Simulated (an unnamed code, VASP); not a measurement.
# Al2In2Se3S2 (In2S2 under alpha-Al2Se3 ferroelectric layer, AB): VASP beside the unnamed code, part 2 of 2

Wanted: the spread between two codes on one cell, functional and k mesh. Of the first pair: The structure shown is the start of the unnamed-code relaxation below; VASP solves that cell, so the two are compared at the walk's first step.

VASP 6.6.1 and the unnamed code.

So far: The starting structure; the unnamed code: relaxation, PBE with D3(BJ).

### Step 3. VASP: single point, PBE with D3(BJ), start cell, pair 1

Level of this step: PBE with D3(BJ); plane waves and PAW (S, In_d, Se, Al) (VASP).

The same cell, functional, mesh and smearing now go to VASP, with its own data sets.

Lines of VASP's logs that name or quote its potential files are left out.

INCAR

```
SYSTEM = Al2In2Se3S2
PREC = Accurate
ENCUT = 400
EDIFF = 1E-06
NELM = 120
ISMEAR = -1
SIGMA = 0.05
LREAL = .FALSE.
ALGO = Normal
GGA = PE
IVDW = 12
NBANDS = 40
LORBIT = 11
LWAVE = .FALSE.
LCHARG = .FALSE.
ISIF = 2
LDIPOL = .TRUE.
IDIPOL = 3
DIPOL = 0.5 0.5 0.503
LVHAR = .TRUE.
LASPH = .TRUE.
GGA_COMPAT = .FALSE.
EFERMI = MIDGAP
NELMDL = -8
KPAR = 2
```

POSCAR

```
Al2In2Se3S2
1.0
    3.8450000000      0.0000000000      0.0000000000
   -1.9225000000      3.3298680000      0.0000000000
    0.0000000000      0.0000000000     60.3746750000
S In Se Al
2 2 3 2
Direct
    0.3333333333      0.6666666667      0.3784699462
    0.3333333333      0.6666666667      0.4614940950
    0.0000000000      0.0000000000      0.3964622253
    0.0000000000      0.0000000000      0.4435018160
    0.3333333333      0.6666666667      0.5120119653
    0.6666666667      0.3333333333      0.5729644590
    0.3333333333      0.6666666667      0.6215300538
    0.6666666667      0.3333333333      0.5330470599
    0.0000000000      0.0000000000      0.6008260086
```

KPOINTS

```
Automatic mesh
0
Gamma
12 12 1
0 0 0
```

Potentials, in the order of the species: S, In_d, Se and Al (PBE family, release 64).

Launch:

```
$ mpirun -np 2 vasp_std
```

Numbers of over 12 decimals in the logs are rounded to 6 here.

The log of the run:

```text
[banner, memory and clock lines left out]
running    2 mpi-ranks, on    1 nodes
 distrk:  each k-point on    1 cores,    2 groups
 distr:  one band on    1 cores,    1 groups

 POSCAR found type information on POSCAR S InSeAl
 POSCAR found :  4 types and       9 ions
 LDA part: xc-table for (Slater+PW92), standard interpolation
|                                                                             |
|           W    W    AA    RRRRR   N    N  II  N    N   GGGG   !!!           |
|           W    W   A  A   R    R  NN   N  II  NN   N  G    G  !!!           |
|           W    W  A    A  R    R  N N  N  II  N N  N  G       !!!           |
|           W WW W  AAAAAA  RRRRR   N  N N  II  N  N N  G  GGG   !            |
|           WW  WW  A    A  R   R   N   NN  II  N   NN  G    G                |
|           W    W  A    A  R    R  N    N  II  N    N   GGGG   !!!           |
|                                                                             |
|     One of the lattice vectors is very long (>50 A), but AMIN is rather     |
|     large. This can spoil convergence since charge sloshing might occur     |
|     along the long lattice vector. If problems with convergence are         |
|     observed, try to decrease AMIN to a smaller value (e.g. 0.01).          |
|     Note: This warning only applies if the self-consistency cycle is        |
|     used.                                                                   |
|                                                                             |

 POSCAR, INCAR and KPOINTS ok, starting setup
 FFT: planning ... GRIDC
 FFT: planning ... GRID_SOFT
 FFT: planning ... GRID
 WAVECAR not read
 entering main loop
       N       E                     dE             d eps       ncg     rms          rms(c)
DAV:   1     0.448997907643E+03    0.44900E+03   -0.20076E+04  1816   0.955E+02
DAV:   2     0.256933491918E+02   -0.42330E+03   -0.41398E+03  1976   0.248E+02
DAV:   3    -0.355587381810E+02   -0.61252E+02   -0.60609E+02  1952   0.114E+02
DAV:   4    -0.382735073302E+02   -0.27148E+01   -0.27063E+01  2016   0.290E+01
DAV:   5    -0.383442432478E+02   -0.70736E-01   -0.70716E-01  2152   0.468E+00
DAV:   6    -0.383467629062E+02   -0.25197E-02   -0.25196E-02  2440   0.819E-01
DAV:   7    -0.383468009982E+02   -0.38092E-04   -0.38091E-04  2264   0.990E-02
DAV:   8    -0.383468026803E+02   -0.16821E-05   -0.16821E-05  2448   0.205E-02    0.120E+01
DAV:   9    -0.370049758070E+02    0.13418E+01   -0.23204E+00  2312   0.187E+01    0.805E+00
DAV:  10    -0.369952955295E+02    0.96803E-02   -0.22429E+00  2176   0.790E+00    0.191E+00
DAV:  11    -0.369480136079E+02    0.47282E-01   -0.26584E-01  2384   0.422E+00    0.197E+00
DAV:  12    -0.369494499692E+02   -0.14364E-02   -0.28330E-02  1824   0.750E-01    0.123E+00
DAV:  13    -0.369489209216E+02    0.52905E-03   -0.44654E-03  2104   0.438E-01    0.666E-01
DAV:  14    -0.369487991835E+02    0.12174E-03   -0.41578E-03  2008   0.322E-01    0.206E-01
[...]
DAV:  23    -0.369491244737E+02   -0.37737E-04   -0.23091E-06  1440   0.486E-03    0.722E-03
DAV:  24    -0.369491357357E+02   -0.11262E-04   -0.16909E-07  1240   0.406E-03    0.364E-03
DAV:  25    -0.369491487600E+02   -0.13024E-04   -0.37157E-07  1256   0.318E-03    0.961E-04
DAV:  26    -0.369491518709E+02   -0.31109E-05   -0.51930E-08  1088   0.198E-03    0.666E-04
DAV:  27    -0.369491540845E+02   -0.22136E-05   -0.16767E-08  1024   0.145E-03    0.384E-04
DAV:  28    -0.369491583573E+02   -0.42728E-05   -0.41159E-08  1088   0.849E-04    0.399E-04
DAV:  29    -0.369491595841E+02   -0.12268E-05   -0.98077E-09   992   0.916E-04    0.622E-04
DAV:  30    -0.369491601934E+02   -0.60928E-06   -0.34629E-09   944   0.454E-04
   1 F= -.39279036E+02 E0= -.39278919E+02  d E =-.234292E-03
```

From OUTCAR (step 3):

```text
ion  position               nearest neighbor table
   1  0.333  0.667  0.378-   3 2.47   3 2.47   3 2.47
   2  0.333  0.667  0.461-   4 2.47   4 2.47   4 2.47
   3  0.000  0.000  0.396-   1 2.47   1 2.47   1 2.47   4 2.84
   4  0.000  0.000  0.444-   2 2.47   2 2.47   2 2.47   3 2.84
   5  0.333  0.667  0.512-   8 2.56   8 2.56   8 2.56
   6  0.667  0.333  0.573-   8 2.41   9 2.79   9 2.79   9 2.79
   7  0.333  0.667  0.622-   9 2.55   9 2.55   9 2.55
   8  0.667  0.333  0.533-   6 2.41   5 2.56   5 2.56   5 2.56
   9  0.000  0.000  0.601-   7 2.55   7 2.55   7 2.55   6 2.79   6 2.79   6 2.79

  LATTYP: Found a hexagonal cell.
 ALAT       =     3.8450000000
 C/A-ratio  =    15.7021261378

 Subroutine GETGRP returns: Found  6 space group operations
 (whereof  6 operations were pure point group operations)

The static configuration has the point symmetry C_3v.

 Found     19 irreducible k-points:

   k-points           NKPTS =     19   k-points in BZ     NKDIM =     19   number of bands    NBANDS=     40

   dimension x,y,z NGX =    28 NGY =   28 NGZ =  400
   dimension x,y,z NGXF=    56 NGYF=   56 NGZF=  800

   ENCUT  =  400.0 eV  29.40 Ry    5.42 a.u.   6.27  6.27 98.46*2*pi/ulx,y,z

   NELECT =      62.0000    total number of electrons

 k-points in reciprocal lattice and weights: Automatic mesh
   0.00000000  0.00000000  0.00000000       0.007
   0.08333333 -0.00000000  0.00000000       0.042
   0.16666667  0.00000000  0.00000000       0.042
   0.25000000 -0.00000000  0.00000000       0.042
   0.33333333  0.00000000  0.00000000       0.042
   0.41666667 -0.00000000  0.00000000       0.042
   0.50000000 -0.00000000  0.00000000       0.021
   0.08333333  0.08333333  0.00000000       0.042
   0.16666667  0.08333333  0.00000000       0.083
[...]
0.33333333  0.25000000  0.00000000       0.083
   0.33333333  0.33333333  0.00000000       0.014

 dipolmoment           0.000000      0.000000      0.099996 electrons x Angstroem

 average (electrostatic) potential at core
       1 -94.7481       2 -94.8344       3-104.4295       4-104.4754       5 -61.0871
       6 -60.0582       7 -59.7267       8 -83.9073       9 -83.1690

 E-fermi :  -2.4033

 k-point     1 :       0.0000    0.0000    0.0000
  band No.  band energies     occupation
    ...
     27      -3.5238      2.00000
     28      -3.0530      2.00000
     29      -3.0530      2.00000
     30      -2.7682      1.99865
     31      -2.7682      1.99865
     32      -2.2254      0.05548
     33      -0.9914      0.00000
     34      -0.8528      0.00000
     35      -0.0101      0.00000
     36       1.1725      0.00000
    ...

 k-point     2 :       0.0833   -0.0000    0.0000
  band No.  band energies     occupation
    ...
     27      -3.5915      2.00000
     28      -3.4736      2.00000
     29      -3.2500      2.00000
     30      -3.0188      1.99999
     31      -2.7081      1.99551
     32      -1.8776      0.00005
     33      -0.6399      0.00000
     34      -0.5220      0.00000
     35       0.3605      0.00000
     36       1.1142      0.00000
    ...

 k-point     3 :       0.1667    0.0000    0.0000
  band No.  band energies     occupation
    ...
     27      -4.1700      2.00000
     28      -3.5961      2.00000
     29      -3.5523      2.00000
     30      -3.4442      2.00000
     31      -2.7188      1.99637
     32      -1.2897      0.00000
     33      -0.2602      0.00000
     34      -0.1054      0.00000
     35       0.5416      0.00000
     36       0.7638      0.00000
    ...

 Edisp (eV)   -2.32988

  Total      -1.49656    -1.49656    -2.12275     0.00000     0.00000     0.00000
  in kB      -3.10190    -3.10190    -4.39978     0.00000     0.00000     0.00000
  external pressure =       -3.53 kB  Pullay stress =        0.00 kB

  energy-cutoff  :      400.00
  volume of cell :      773.00
      direct lattice vectors                 reciprocal lattice vectors
     3.845000000  0.000000000  0.000000000     0.260078023  0.150156102  0.000000000
    -1.922500000  3.329868000  0.000000000     0.000000000  0.300312205  0.000000000
     0.000000000  0.000000000 60.374675000     0.000000000  0.000000000  0.016563236

 POSITION                                       TOTAL-FORCE (eV/Angst)
 -----------------------------------------------------------------------------------
     -0.00000      2.21991     22.85000         0.000000      0.000000     -0.899762
     -0.00000      2.21991     27.86256        -0.000000     -0.000000      0.307703
      0.00000      0.00000     23.93628        -0.000000      0.000000      1.067825
      0.00000      0.00000     26.77628        -0.000000      0.000000     -1.178927
     -0.00000      2.21991     30.91256         0.000000      0.000000      1.772383
      1.92250      1.10996     34.59254         0.000000      0.000000     -0.098674
     -0.00000      2.21991     37.52468         0.000000     -0.000000     -0.606102
      1.92250      1.10996     32.18254         0.000000      0.000000     -0.130920
      0.00000      0.00000     36.27468         0.000000      0.000000     -0.233526
 -----------------------------------------------------------------------------------
    total drift:                                0.000000      0.000004      0.000677

  FREE ENERGIE OF THE ION-ELECTRON SYSTEM (eV)
  ---------------------------------------------------
  free  energy   TOTEN  =       -39.2790364859 eV

  energy  without entropy=      -39.2788021941  energy(sigma->0) =      -39.27891934

 vacuum level on the upper side and lower side of the slab         3.583         2.169

 total charge
# of ion       s       p       d       tot
------------------------------------------
    1        1.346   2.391   0.000   3.737
    2        1.354   2.390   0.000   3.744
    3        0.839   0.718   9.909  11.466
    4        0.841   0.720   9.908  11.469
    5        1.472   2.351   0.025   3.848
    6        1.454   2.380   0.023   3.857
    7        1.463   2.363   0.024   3.849
    8        0.392   0.307   0.000   0.699
    9        0.361   0.288   0.000   0.650
--------------------------------------------------
tot          9.521  13.908  19.888  43.318

[... 3 further parts left out ...]
```

### Step 4. Side by side

Known differences besides the potentials themselves: the unnamed code cuts the interaction across the vacuum, VASP repeats the sheet with a dipole correction (LDIPOL); the data sets hold 92 valence electrons in the unnamed code (on its default PAW (the set named soft_2) files) and 62 in VASP; the cutoff is 420 eV in the unnamed code and 400 eV in VASP. Total energies have different zeros and are not compared.

Forces (eV/Å; atoms numbered as in POSCAR):

| atom | unnamed code x, y, z | VASP x, y, z |
| --- | --- | --- |
| S1 | 0.000, 0.000, -0.893 | 0.000, 0.000, -0.900 |
| S2 | 0.000, 0.000, 0.303 | 0.000, 0.000, 0.308 |
| In3 | 0.000, 0.000, 1.061 | 0.000, 0.000, 1.068 |
| In4 | 0.000, 0.000, -1.173 | 0.000, 0.000, -1.179 |
| Se5 | 0.000, 0.000, 1.777 | 0.000, 0.000, 1.772 |
| Se6 | 0.000, 0.000, -0.103 | 0.000, 0.000, -0.099 |
| Se7 | 0.000, 0.000, -0.614 | 0.000, 0.000, -0.606 |
| Al8 | 0.000, 0.000, -0.129 | 0.000, 0.000, -0.131 |
| Al9 | 0.000, 0.000, -0.230 | 0.000, 0.000, -0.234 |

The forces differ by 3.2 meV/Å r.m.s., which is 0.6 % of the r.m.s. force of 0.510 eV/Å (both taken over all components). Where the cell holds vacuum, a pressure given here is an average over it and none of the material.

### Step 5. The unnamed code: relaxation, PBE with D3(BJ)

This run makes the geometry at which the two programs are then compared.

The structure compared here is the end of the unnamed-code relaxation.

This is the run of step 2 again, met here at its other cell.

### Step 6. VASP: single point, PBE with D3(BJ), relaxed cell, pair 2

The same cell, functional, mesh and smearing now go to VASP, with its own data sets.

INCAR is that of step 3.

POSCAR

```
Al2In2Se3S2
1.0
    3.7910160103      0.0000000000      0.0000000000
   -1.8955080051      3.2831161711      0.0000000000
    0.0000000000      0.0000000000     60.3746745579
S In Se Al
2 2 3 2
Direct
    0.3333333333      0.6666666667      0.3711191904
    0.3333333333      0.6666666667      0.4585081249
    0.0000000000      0.0000000000      0.3916922115
    0.0000000000      0.0000000000      0.4379489645
    0.3333333333      0.6666666667      0.5200625113
    0.6666666667      0.3333333333      0.5768861685
    0.3333333333      0.6666666667      0.6228194022
    0.6666666667      0.3333333333      0.5385611583
    0.0000000000      0.0000000000      0.6027099199
```

KPOINTS is that of step 3.

Launch:

```
$ mpirun -np 2 vasp_std
```

The log of the run:

```text
[banner, memory and clock lines left out]
running    2 mpi-ranks, on    1 nodes
[...]
LDA part: xc-table for (Slater+PW92), standard interpolation
 [... a notice as in an earlier step ...]

 POSCAR, INCAR and KPOINTS ok, starting setup
[...]
entering main loop
       N       E                     dE             d eps       ncg     rms          rms(c)
DAV:   1     0.448720378801E+03    0.44872E+03   -0.20211E+04  1808   0.959E+02
DAV:   2     0.246755783763E+02   -0.42404E+03   -0.41403E+03  2024   0.249E+02
DAV:   3    -0.364322791095E+02   -0.61108E+02   -0.60386E+02  2016   0.113E+02
DAV:   4    -0.388200202216E+02   -0.23877E+01   -0.23806E+01  1984   0.269E+01
[...]
DAV:  27    -0.374779525910E+02   -0.56216E-05   -0.40807E-08  1000   0.157E-03    0.447E-04
DAV:  28    -0.374779567390E+02   -0.41480E-05   -0.57713E-08  1056   0.958E-04    0.233E-04
DAV:  29    -0.374779575824E+02   -0.84337E-06   -0.12420E-08   952   0.134E-03
   1 F= -.39822260E+02 E0= -.39822192E+02  d E =-.135675E-03
```

Hardware: 2 MPI ranks of Intel Xeon Platinum 8488C (Sapphire Rapids), shared host.

OUTCAR, selected parts (step 6):

```text
 Edisp (eV)   -2.34430

  Total      -0.05045    -0.05045     0.00118    -0.00000     0.00000    -0.00000
  in kB      -0.10757    -0.10757     0.00252    -0.00000     0.00000    -0.00000
  external pressure =       -0.07 kB  Pullay stress =        0.00 kB

 POSITION                                       TOTAL-FORCE (eV/Angst)
 -----------------------------------------------------------------------------------
     -0.00000      2.18874     22.40620        -0.000000      0.000000     -0.000250
     -0.00000      2.18874     27.68228        -0.000000     -0.000000      0.001625
      0.00000      0.00000     23.64829         0.000000      0.000000      0.001260
      0.00000      0.00000     26.44103         0.000000     -0.000000     -0.004749
     -0.00000      2.18874     31.39860         0.000000     -0.000000     -0.007444
      1.89551      1.09437     34.82931        -0.000000     -0.000000      0.003989
     -0.00000      2.18874     37.60252        -0.000000     -0.000000      0.014177
      1.89551      1.09437     32.51545        -0.000000     -0.000000     -0.005940
      0.00000      0.00000     36.38842        -0.000000     -0.000000     -0.002669
 -----------------------------------------------------------------------------------
    total drift:                               -0.000000     -0.000001     -0.004215

  FREE ENERGIE OF THE ION-ELECTRON SYSTEM (eV)
  ---------------------------------------------------
  free  energy   TOTEN  =       -39.8222596807 eV

  energy  without entropy=      -39.8221240058  energy(sigma->0) =      -39.82219184

[... 1 part as in an earlier step ...]

[... 2 further parts left out ...]
[key lines of the parts left out:]
E-fermi :  -2.3658
```

### Step 7. Side by side

What differs besides the data sets and the points named for the pairs above, as far as they apply: the data sets hold 92 valence electrons in the unnamed code (on its default PAW (the set named soft_2) files) and 62 in VASP. Total energies have different zeros and are not compared.

The two programs side by side:

| quantity | unnamed code | VASP | difference |
| --- | --- | --- | --- |
| gap on the k mesh (eV) | 0.528 | 0.555 | -0.027 |

The largest component of a force difference here is 11 meV/Å. A gap on the mesh is an upper bound, since the band edges may lie between its points. Where the cell holds vacuum, a pressure given here is an average over it and none of the material.

### Step 8. Outcome

| Property | Result |
| --- | --- |
| r.m.s. force difference (single point, PBE with D3(BJ), start cell, pair 1) | 0.62 % of the r.m.s. force |
| difference in gap on the k mesh (single point, PBE with D3(BJ), relaxed cell, pair 2) | -0.027 eV |

In words: The difference in gap on the k mesh is -0.027 eV (single point, PBE with D3(BJ), relaxed cell, pair 2), within the 0.08 eV picked in this series as the mark of a large difference. The data sets hold unlike numbers of valence electrons (92 in the unnamed code and 62 in VASP), so part of the differences may come from the potentials. Such differences can come from data sets, numerical settings and the points named under the comparisons, not from the functional's error against experiment.

[Lines on the potential files, build, host, timing and source positions are cut from VASP's logs without a mark.]

[Logs are printed without paths, hosts, clocks, repeated set-up lines and the standing remarks that a program may print on its own settings, such as how far it seeks lower states.]

[Hosts, paths, dates, database ids (printed as entryN), source tags and the programs' standing remarks are cut or masked in the printed files.]

[VASP runs that did not converge can be left out without a line of their own.]
